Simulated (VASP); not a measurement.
Calculation: LDA (Ceperley-Alder, Perdew-Zunger), VASP's LDA PAW potentials (set 64) (plane waves; VASP 6.6.1).

VASP ran on this input.

### INCAR
```
ALGO = Normal
CSHIFT = 0.1
EDIFF = 1E-7
ENCUT = 520
ISMEAR = 0
LASPH = .TRUE.
LCHARG = .FALSE.
LMAXMIX = 4
LOPTICS = .TRUE.
LREAL = .FALSE.
LWAVE = .FALSE.
NBANDS = 48
NEDOS = 1001
NELM = 100
PREC = Accurate
SIGMA = 0.01
SYSTEM = BaF2
```

**POSCAR**
```
BaF2
1
    0.0000000000     3.0455157985     3.0455157985
    3.0455157985     0.0000000000     3.0455157985
    3.0455157985     3.0455157985     0.0000000000
Ba F
1 2
Direct
  0.0000000000   0.0000000000   0.0000000000
  0.2500000000   0.2500000000   0.2500000000
  0.7500000000   0.7500000000   0.7500000000
```

**KPOINTS**
```
Automatic mesh
0
Gamma
8 8 8
0 0 0
```

POTCAR, in this order: Ba_sv F (LDA.64 set). Program: vasp_std.

Q: Estimate the energy per atom (σ→0).

A: 
* **energy per atom (σ→0)**: -6.209 eV/atom

**OSZICAR**
```
...
DAV:   8    -0.186242178278E+02    0.33692E-01   -0.49448E-02  3608   0.891E-01    0.222E-01
DAV:   9    -0.186251636062E+02   -0.94578E-03   -0.13332E-03  3256   0.132E-01    0.125E-01
DAV:  10    -0.186260788815E+02   -0.91528E-03   -0.31115E-04  3160   0.743E-02    0.370E-02
DAV:  11    -0.186260673892E+02    0.11492E-04   -0.16729E-05  3336   0.169E-02    0.103E-02
DAV:  12    -0.186260713438E+02   -0.39546E-05   -0.25666E-06  3248   0.631E-03    0.348E-03
DAV:  13    -0.186260713599E+02   -0.16092E-07   -0.35287E-07  3416   0.261E-03
   1 F= -.18626071E+02 E0= -.18626071E+02  d E =-.157406E-30
 imaginary and real dielectric function
```

The compound is BaF2 in the fluorite structure. It was relaxed first, which changed the volume by -5 %.
